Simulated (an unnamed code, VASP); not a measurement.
# SnTeSe: VASP beside the unnamed code

One calculation is typed for both programs; each brings its own data sets. How far apart do they land? The cell is taken from a series of runs on this material, whose earlier steps may have relaxed, scaled, displaced or heated it; both programs get it as it stands.

Program: the unnamed code. Level of theory: plane waves, with VASP 6.6.1 beside it; PBE. Results are calculated unless marked as measured.

**1. The starting structure**

The cell holds 3 atoms: 1 Sn, 1 Se and 1 Te. Cell: a = 3.953 Å, b = 3.983 Å, c = 30.000 Å, α = 90.0°, β = 90.0°, γ = 119.8°. Vacuum lies along c.

**2. VASP: zone-centre phonons, PBE**

Second derivatives magnify differences that forces hide, and they need a tight electronic threshold.

Lines of VASP's logs that name or quote its potential files are left out.

The input, INCAR:

```
SYSTEM = SnTeSe
PREC = Accurate
ENCUT = 500
EDIFF = 1E-08
NELM = 120
ISMEAR = 1
SIGMA = 0.2
LREAL = .FALSE.
ALGO = Normal
GGA = PE
NBANDS = 19
LORBIT = 11
LWAVE = .FALSE.
LCHARG = .FALSE.
ISIF = 2
IBRION = 8
LASPH = .TRUE.
GGA_COMPAT = .FALSE.
NELMDL = -8
KPAR = 2
```

The input, POSCAR:

```
SnTeSe
1.0
    3.9526861559      0.0000000000      0.0000000000
   -1.9763430779      3.4577036608      0.0000000000
    0.0000000000      0.0000000000     30.0000000000
Sn Se Te
1 1 1
Direct
    0.9993735213      0.9987470426      0.3353700856
    0.3327590700      0.6655181401      0.3875668204
    0.6678674086      0.3357348172      0.2737297605
```

The input, KPOINTS:

```
Automatic mesh
0
Gamma
12 12 1
0 0 0
```

The projector-augmented-wave data sets are Sn_d, Se and Te (PBE family, release 64).

Launch:

```sh
$ mpirun -np 2 vasp_std
```

Numbers of over 12 decimals in the logs are rounded to 6 here.

What it wrote:

```text
[banner, memory and clock lines left out]
running    2 mpi-ranks, on    1 nodes
 distrk:  each k-point on    1 cores,    2 groups
 distr:  one band on    1 cores,    1 groups

 POSCAR found type information on POSCAR SnSeTe
 POSCAR found :  3 types and       3 ions
 LDA part: xc-table for (Slater+PW92), standard interpolation
 POSCAR, INCAR and KPOINTS ok, starting setup
 FFT: planning ... GRIDC
 FFT: planning ... GRID_SOFT
 FFT: planning ... GRID
 WAVECAR not read
 entering main loop
       N       E                     dE             d eps       ncg     rms          rms(c)
DAV:   1     0.165234159856E+03    0.16523E+03   -0.99635E+03  1978   0.970E+02
DAV:   2     0.697772701423E+01   -0.15826E+03   -0.15489E+03  2174   0.209E+02
DAV:   3    -0.106613364881E+02   -0.17639E+02   -0.17546E+02  2126   0.812E+01
DAV:   4    -0.111829368050E+02   -0.52160E+00   -0.52070E+00  2270   0.167E+01
DAV:   5    -0.111952794835E+02   -0.12343E-01   -0.12342E-01  2417   0.238E+00
DAV:   6    -0.111954089511E+02   -0.12947E-03   -0.12947E-03  2361   0.225E-01
DAV:   7    -0.111954144363E+02   -0.54852E-05   -0.54854E-05  2467   0.409E-02
DAV:   8    -0.111954145228E+02   -0.86513E-07   -0.85986E-07  2374   0.516E-03    0.581E+00
DAV:   9    -0.110220031729E+02    0.17341E+00   -0.55873E-01  2165   0.612E+00    0.352E+00
DAV:  10    -0.110171199833E+02    0.48832E-02   -0.28003E-01  1879   0.322E+00    0.802E-01
DAV:  11    -0.110106780990E+02    0.64419E-02   -0.63116E-02  2020   0.142E+00    0.298E-01
DAV:  12    -0.110098955313E+02    0.78257E-03   -0.45722E-03  2002   0.542E-01    0.208E-01
DAV:  13    -0.110098737641E+02    0.21767E-04   -0.14610E-03  2019   0.188E-01    0.809E-02
DAV:  14    -0.110098512494E+02    0.22515E-04   -0.49390E-04  2096   0.107E-01    0.305E-02
[...]
DAV:  24    -0.110100890700E+02   -0.25822E-05   -0.77249E-08  1686   0.855E-04    0.219E-04
DAV:  25    -0.110100897976E+02   -0.72766E-06   -0.39486E-09  1816   0.273E-04    0.211E-04
DAV:  26    -0.110100905071E+02   -0.70946E-06   -0.67500E-09  1461   0.221E-04    0.984E-05
DAV:  27    -0.110100907946E+02   -0.28751E-06   -0.11011E-09  1785   0.182E-04    0.560E-05
DAV:  28    -0.110100909123E+02   -0.11765E-06    0.31123E-10  1673   0.918E-05    0.202E-05
DAV:  29    -0.110100909471E+02   -0.34848E-07    0.11079E-09  1793   0.439E-05    0.130E-05
DAV:  30    -0.110100909613E+02   -0.14174E-07    0.12150E-09  1630   0.260E-05    0.916E-06
DAV:  31    -0.110100909655E+02   -0.41837E-08    0.12520E-09  1504   0.165E-05
   1 F= -.11010091E+02 E0= -.11009754E+02  d E =-.101074E-02
 Linear response reoptimize wavefunctions to high precision
DAV:   1    -0.110100909679E+02   -0.24643E-08    0.12640E-09  1735   0.107E-05
DAV:   2    -0.110100909679E+02    0.32742E-10    0.12634E-09  1205   0.445E-06
DAV:   3    -0.110100909679E+02    0.27285E-10    0.12737E-09  1177   0.262E-06
 Linear response DOF=           9
 Linear response progress:
  Degree of freedom:   1/  9
       N       E                     dE             d eps       ncg     rms          rms(c)
RMM:   1    -0.209623146280E+00   -0.20962E+00    0.64245E-01  3327   0.127E+01
RMM:   2    -0.215086371675E+00   -0.54632E-02   -0.14303E-02  5096   0.874E-01    0.761E-02
RMM:   3    -0.215007186962E+00    0.79185E-04   -0.12182E-03  5585   0.240E-01    0.398E-02
RMM:   4    -0.214794932019E+00    0.21225E-03   -0.11852E-04  5728   0.762E-02    0.195E-02
RMM:   5    -0.214679049360E+00    0.11588E-03   -0.20239E-05  5520   0.318E-02    0.489E-03
RMM:   6    -0.214678998736E+00    0.50624E-07   -0.31068E-06  6242   0.121E-02    0.266E-03
RMM:   7    -0.214687169610E+00   -0.81709E-05   -0.50265E-07  5967   0.474E-03    0.253E-04
RMM:   8    -0.214686875722E+00    0.29389E-06   -0.29973E-07  6328   0.196E-03    0.254E-04
RMM:   9    -0.214688370103E+00   -0.14944E-05   -0.86895E-08  6119   0.887E-04    0.370E-05
RMM:  10    -0.214688388445E+00   -0.18342E-07   -0.23957E-08  6526   0.402E-04    0.157E-05
RMM:  11    -0.214688331512E+00    0.56933E-07   -0.16629E-08  6358   0.200E-04    0.133E-05
RMM:  12    -0.214688321748E+00    0.97634E-08    0.13572E-08  6401   0.101E-04    0.604E-06
[...]
RMM:  12    -0.238141589882E+00   -0.95620E-06    0.46446E-08  3337   0.399E-04    0.123E-04
RMM:  13    -0.238140507369E+00    0.10825E-05    0.72347E-08  3392   0.278E-04    0.292E-05
RMM:  14    -0.238140543779E+00   -0.36411E-07    0.12627E-07  3624   0.130E-04    0.219E-05
RMM:  15    -0.238140695558E+00   -0.15178E-06    0.20919E-07  3544   0.678E-05    0.847E-06
RMM:  16    -0.238140675515E+00    0.20043E-07    0.65051E-08  3561   0.374E-05    0.677E-06
RMM:  17    -0.238140732718E+00   -0.57202E-07   -0.28154E-09  3339   0.313E-05    0.352E-06
RMM:  18    -0.238140740114E+00   -0.73963E-08    0.20593E-08  3506   0.150E-05    0.314E-06
 first order change of Fermi-energy   0.12102E+01
 force on displaced ion       1 direction 3 :   0.000   0.111 -10.604
 Linear response progress:
  Degree of freedom:   4/  9
       N       E                     dE             d eps       ncg     rms          rms(c)
RMM:   1    -0.802236263812E-01   -0.80224E-01    0.81294E-02  6413   0.137E+00
RMM:   2    -0.793936173630E-01    0.83001E-03   -0.28228E-03  4761   0.275E-01    0.828E-02
[...]
first order change of Fermi-energy  -0.25134E-01
 force on displaced ion       2 direction 2 :  -0.000  -2.327   0.085
 Linear response progress:
  Degree of freedom:   6/  9
       N       E                     dE             d eps       ncg     rms          rms(c)
RMM:   1    -0.112408376816E+00   -0.11241E+00    0.83260E-02  3686   0.143E+00
RMM:   2    -0.110855900791E+00    0.15525E-02   -0.25584E-03  2976   0.244E-01    0.817E-02
RMM:   3    -0.110630417767E+00    0.22548E-03   -0.25002E-04  3165   0.821E-02    0.431E-02
RMM:   4    -0.110585376551E+00    0.45041E-04   -0.58667E-05  2942   0.399E-02    0.263E-02
RMM:   5    -0.110561493432E+00    0.23883E-04   -0.33128E-05  3175   0.316E-02    0.878E-03
RMM:   6    -0.110556760922E+00    0.47325E-05   -0.24675E-06  3301   0.101E-02    0.369E-03
RMM:   7    -0.110556110457E+00    0.65046E-06   -0.56228E-07  3262   0.366E-03    0.877E-04
RMM:   8    -0.110558384994E+00   -0.22745E-05   -0.58909E-08  3076   0.154E-03    0.356E-04
RMM:   9    -0.110560253880E+00   -0.18689E-05   -0.39966E-08  3262   0.822E-04    0.187E-04
RMM:  10    -0.110561573956E+00   -0.13201E-05   -0.64957E-08  3271   0.558E-04    0.946E-05
RMM:  11    -0.110563295035E+00   -0.17211E-05   -0.26118E-07  3165   0.490E-04    0.674E-05
RMM:  12    -0.110563872482E+00   -0.57745E-06   -0.91243E-08  3285   0.258E-04    0.299E-05
RMM:  13    -0.110563962780E+00   -0.90298E-07   -0.19573E-08  3512   0.140E-04    0.238E-05
RMM:  14    -0.110563942824E+00    0.19956E-07   -0.97831E-09  3415   0.864E-05    0.107E-05
RMM:  15    -0.110563967829E+00   -0.25005E-07   -0.11548E-07  3429   0.472E-05    0.653E-06
RMM:  16    -0.110563977036E+00   -0.92071E-08    0.39959E-08  3269   0.495E-05    0.398E-06
 first order change of Fermi-energy  -0.30018E+00
 force on displaced ion       2 direction 3 :   0.000   0.083  -7.525
 Linear response progress:
  Degree of freedom:   7/  9
       N       E                     dE             d eps       ncg     rms          rms(c)
RMM:   1    -0.433462026570E-01   -0.43346E-01    0.29769E-02  6326   0.880E-01
RMM:   2    -0.430815794258E-01    0.26462E-03   -0.20056E-03  4980   0.235E-01    0.574E-02
RMM:   3    -0.432007267139E-01   -0.11915E-03   -0.14056E-04  5480   0.694E-02    0.396E-02
RMM:   4    -0.433118374743E-01   -0.11111E-03   -0.16575E-05  5605   0.263E-02    0.141E-02
RMM:   5    -0.433706808828E-01   -0.58843E-04   -0.23372E-06  5623   0.107E-02    0.267E-03
RMM:   6    -0.433709124284E-01   -0.23155E-06   -0.33090E-07  5631   0.379E-03    0.440E-04
RMM:   7    -0.433722069980E-01   -0.12946E-05   -0.12724E-08  5815   0.105E-03    0.219E-04
RMM:   8    -0.433727195192E-01   -0.51252E-06    0.19772E-08  5773   0.361E-04    0.523E-05
RMM:   9    -0.433727931839E-01   -0.73665E-07    0.68784E-08  6288   0.121E-04    0.272E-05
RMM:  10    -0.433727699529E-01    0.23231E-07    0.23781E-08  5831   0.398E-05    0.110E-05
RMM:  11    -0.433727665360E-01    0.34169E-08    0.97212E-10  5692   0.184E-05    0.260E-06
 first order change of Fermi-energy  -0.14018E-04
 force on displaced ion       3 direction 1 :  -1.751   0.001  -0.001
 Linear response progress:
  Degree of freedom:   8/  9
       N       E                     dE             d eps       ncg     rms          rms(c)
RMM:   1    -0.435566450218E-01   -0.43557E-01    0.30624E-02  3668   0.886E-01
RMM:   2    -0.432854447438E-01    0.27120E-03   -0.20007E-03  2900   0.235E-01    0.587E-02
RMM:   3    -0.434009269622E-01   -0.11548E-03   -0.13360E-04  3182   0.686E-02    0.399E-02
RMM:   4    -0.435198139503E-01   -0.11889E-03   -0.18149E-05  3223   0.277E-02    0.125E-02
RMM:   5    -0.435696644816E-01   -0.49851E-04   -0.19638E-06  3364   0.989E-03    0.295E-03
RMM:   6    -0.435710703438E-01   -0.14059E-05   -0.23199E-07  3265   0.350E-03    0.541E-04
RMM:   7    -0.435717197603E-01   -0.64942E-06   -0.59090E-08  3392   0.983E-04    0.292E-04
RMM:   8    -0.435723146296E-01   -0.59487E-06   -0.10666E-07  3220   0.378E-04    0.104E-04
RMM:   9    -0.435727120868E-01   -0.39746E-06    0.11712E-07  3410   0.185E-04    0.221E-05
RMM:  10    -0.435726750044E-01    0.37082E-07    0.10160E-07  3505   0.614E-05    0.944E-06
RMM:  11    -0.435726949013E-01   -0.19897E-07   -0.98968E-08  3371   0.279E-05    0.402E-06
RMM:  12    -0.435727165873E-01   -0.21686E-07    0.15582E-08  3613   0.984E-06    0.172E-06
RMM:  13    -0.435727180683E-01   -0.14810E-08    0.21256E-08  3080   0.357E-06    0.866E-07
 first order change of Fermi-energy   0.36121E-01
 force on displaced ion       3 direction 2 :  -0.000  -1.895   0.014
 Linear response progress:
  Degree of freedom:   9/  9
       N       E                     dE             d eps       ncg     rms          rms(c)
RMM:   1    -0.761557070994E-01   -0.76156E-01    0.45820E-02  3696   0.101E+00
RMM:   2    -0.755085065804E-01    0.64720E-03   -0.21734E-03  3116   0.224E-01    0.906E-02
RMM:   3    -0.753759273607E-01    0.13258E-03   -0.19344E-04  3025   0.745E-02    0.605E-02
RMM:   4    -0.754492443255E-01   -0.73317E-04   -0.49544E-05  2970   0.355E-02    0.323E-02
RMM:   5    -0.754317224245E-01    0.17522E-04   -0.11412E-05  3169   0.196E-02    0.114E-02
RMM:   6    -0.754301258226E-01    0.15966E-05   -0.10143E-06  3051   0.671E-03    0.731E-03
RMM:   7    -0.754283665574E-01    0.17593E-05   -0.37104E-07  3188   0.399E-03    0.148E-03
RMM:   8    -0.754295309660E-01   -0.11644E-05   -0.39959E-08  3377   0.115E-03    0.448E-04
RMM:   9    -0.754319209020E-01   -0.23899E-05   -0.51165E-08  3187   0.770E-04    0.253E-04
RMM:  10    -0.754326340479E-01   -0.71315E-06   -0.74017E-08  3436   0.294E-04    0.127E-04
RMM:  11    -0.754338772953E-01   -0.12432E-05   -0.10725E-07  3055   0.448E-04    0.926E-05
RMM:  12    -0.754339189624E-01   -0.41667E-07   -0.22214E-07  3513   0.150E-04    0.372E-05
RMM:  13    -0.754343214008E-01   -0.40244E-06    0.11657E-07  3143   0.179E-04    0.233E-05
RMM:  14    -0.754343051587E-01    0.16242E-07    0.15316E-07  3324   0.721E-05    0.177E-05
RMM:  15    -0.754342932288E-01    0.11930E-07   -0.53709E-08  3349   0.715E-05    0.130E-05
RMM:  16    -0.754343085612E-01   -0.15332E-07    0.20583E-08  3329   0.300E-05    0.686E-06
RMM:  17    -0.754343293536E-01   -0.20792E-07   -0.76077E-09  3265   0.297E-05    0.245E-06
RMM:  18    -0.754343367204E-01   -0.73668E-08    0.90803E-09  3180   0.118E-05    0.131E-06
 first order change of Fermi-energy  -0.91098E+00
 force on displaced ion       3 direction 3 :   0.000   0.014  -5.115
 Linear response finished
```

From OUTCAR (step 2):

```text
ion  position               nearest neighbor table
   1  0.999  0.999  0.335-   2 2.77   2 2.77   2 2.79   3 2.95   3 2.95   3 2.95
   2  0.333  0.666  0.388-   1 2.77   1 2.77   1 2.79
   3  0.668  0.336  0.274-   1 2.95   1 2.95   1 2.95

  LATTYP: Found a base centered orthorhombic cell.
 ALAT       =     3.9526861559
 B/A-ratio  =     1.7495462703
 C/A-ratio  =     7.5897753621

 Subroutine GETGRP returns: Found  2 space group operations
 (whereof  2 operations were pure point group operations)

The static configuration has the point symmetry C_1h.

 Found     43 irreducible k-points:

   k-points           NKPTS =     43   k-points in BZ     NKDIM =     43   number of bands    NBANDS=     19

   dimension x,y,z NGX =    30 NGY =   30 NGZ =  224
   dimension x,y,z NGXF=    60 NGYF=   60 NGZF=  448

   ENCUT  =  500.0 eV  36.75 Ry    6.06 a.u.   7.21  7.26 54.70*2*pi/ulx,y,z

   NELECT =      26.0000    total number of electrons

 k-points in reciprocal lattice and weights: Automatic mesh
   0.00000000  0.00000000  0.00000000       0.007
   0.08333333  0.00000000  0.00000000       0.028
   0.16666667  0.00000000  0.00000000       0.028
   0.25000000 -0.00000000  0.00000000       0.028
   0.33333333  0.00000000  0.00000000       0.028
   0.41666667  0.00000000  0.00000000       0.028
   0.50000000 -0.00000000  0.00000000       0.014
   0.00000000  0.08333333  0.00000000       0.014
   0.08333333  0.08333333  0.00000000       0.028
[...]
0.16666667  0.41666667  0.00000000       0.014
   0.00000000  0.50000000  0.00000000       0.007

 average (electrostatic) potential at core
       1-110.2364       2 -61.0701       3 -96.9526

  Total        0.3300368      0.1864118      0.0311852      0.0000000     -0.0013428     -0.0000000
  in kB        1.2896492      0.7284214      0.1218592      0.0000000     -0.0052471     -0.0000000
  external PRESSURE =       0.7133100 kB  Pullay stress =       0.0000000 kB

  energy-cutoff  :      500.00
  volume of cell :      410.02
      direct lattice vectors                 reciprocal lattice vectors
     3.952686156  0.000000000  0.000000000     0.252992512  0.144604642  0.000000000
    -1.976343078  3.457703661  0.000000000     0.000000000  0.289209284  0.000000000
     0.000000000  0.000000000 30.000000000     0.000000000  0.000000000  0.033333333

 POSITION                                       TOTAL-FORCE (eV/Angst)
 -----------------------------------------------------------------------------------
      1.97634      3.45337     10.06110         0.000000      0.000604     -0.007717
     -0.00000      2.30116     11.62700        -0.000000     -0.000634      0.016846
      1.97634      1.16087      8.21189         0.000000      0.000030     -0.009129
 -----------------------------------------------------------------------------------
    total drift:                                0.000000     -0.000250     -0.001154

 Eigenvectors and eigenvalues of the dynamical matrix
 ----------------------------------------------------

   1 f  =    6.285504 THz    39.492985 2PiTHz  209.661837 cm-1    25.994743 meV
             X         Y         Z           dx          dy          dz
      1.976343  3.453371 10.061103     0.000000    0.011326   -0.706677
     -0.000000  2.301165 11.627005    -0.000000   -0.013149    0.694404
      1.976343  1.160872  8.211893    -0.000000   -0.000588    0.134570

   2 f  =    3.926687 THz    24.672099 2PiTHz  130.980163 cm-1    16.239463 meV
             X         Y         Z           dx          dy          dz
      1.976343  3.453371 10.061103    -0.000000   -0.007440    0.368924
     -0.000000  2.301165 11.627005     0.000000    0.003113    0.524341
      1.976343  1.160872  8.211893     0.000000    0.004395   -0.767383

   3 f  =    3.572890 THz    22.449130 2PiTHz  119.178782 cm-1    14.776279 meV
             X         Y         Z           dx          dy          dz
      1.976343  3.453371 10.061103    -0.714327   -0.000000   -0.000000
     -0.000000  2.301165 11.627005     0.683474    0.000000    0.000000
      1.976343  1.160872  8.211893     0.150333    0.000000    0.000000

   4 f  =    3.477348 THz    21.848820 2PiTHz  115.991835 cm-1    14.381148 meV
             X         Y         Z           dx          dy          dz
      1.976343  3.453371 10.061103     0.000000   -0.720338   -0.015014
     -0.000000  2.301165 11.627005    -0.000000    0.672336    0.007660
      1.976343  1.160872  8.211893    -0.000000    0.169461    0.008697

   5 f  =    2.377213 THz    14.936469 2PiTHz   79.295288 cm-1     9.831358 meV
             X         Y         Z           dx          dy          dz
      1.976343  3.453371 10.061103    -0.000000   -0.336902    0.000406
     -0.000000  2.301165 11.627005    -0.000000   -0.552994   -0.004416
      1.976343  1.160872  8.211893     0.000000    0.762016    0.002565

   6 f  =    2.289645 THz    14.386266 2PiTHz   76.374350 cm-1     9.469208 meV
             X         Y         Z           dx          dy          dz
      1.976343  3.453371 10.061103    -0.354085    0.000000   -0.000000
     -0.000000  2.301165 11.627005    -0.538284    0.000000    0.000000
      1.976343  1.160872  8.211893     0.764771   -0.000000   -0.000000

   7 f/i=    0.002279 THz     0.014321 2PiTHz    0.076028 cm-1     0.009426 meV
             X         Y         Z           dx          dy          dz
      1.976343  3.453371 10.061103     0.603623   -0.000000    0.000000
     -0.000000  2.301165 11.627005     0.493066   -0.000000    0.000000
      1.976343  1.160872  8.211893     0.626519   -0.000000    0.000000

   8 f/i=    0.003986 THz     0.025044 2PiTHz    0.132954 cm-1     0.016484 meV
             X         Y         Z           dx          dy          dz
      1.976343  3.453371 10.061103     0.000000   -0.000656   -0.603554
     -0.000000  2.301165 11.627005     0.000000   -0.000235   -0.492737
      1.976343  1.160872  8.211893     0.000000   -0.000884   -0.626842

   9 f/i=    0.008373 THz     0.052609 2PiTHz    0.279293 cm-1     0.034628 meV
             X         Y         Z           dx          dy          dz
      1.976343  3.453371 10.061103     0.000000    0.606157   -0.000537
     -0.000000  2.301165 11.627005     0.000000    0.491914   -0.000424
      1.976343  1.160872  8.211893     0.000000    0.624975   -0.000850

 ELASTIC MODULI CONTR FROM IONIC RELAXATION (kBar)
 Direction    XX          YY          ZZ          XY          YZ          ZX
 --------------------------------------------------------------------------------
 XX         -48.1682    -26.4825    -74.5795     -0.0000     12.0087      0.0000
 YY         -26.4825    -47.9883    -74.4916     -0.0000    -10.2357     -0.0000
 ZZ         -74.5795    -74.4916   -161.5739     -0.0000      0.9414      0.0000
 XY          -0.0000     -0.0000     -0.0000     -2.5263     -0.0000      6.3386
 YZ          12.0087    -10.2357      0.9414     -0.0000    -25.2112     -0.0000
 ZX           0.0000     -0.0000      0.0000      6.3386     -0.0000    -66.0319
 --------------------------------------------------------------------------------
```

(Part 1 of 2 ends here.)

[Lines on the potential files, build, host, timing and source positions are cut from VASP's logs without a mark.]

[Logs are printed without paths, hosts, clocks, repeated set-up lines and the standing remarks that a program may print on its own settings, such as how far it seeks lower states.]

[Hosts, paths, dates, database ids (printed as entryN), source tags and the programs' standing remarks are cut or masked in the printed files.]

[VASP runs that did not converge can be left out without a line of their own.]
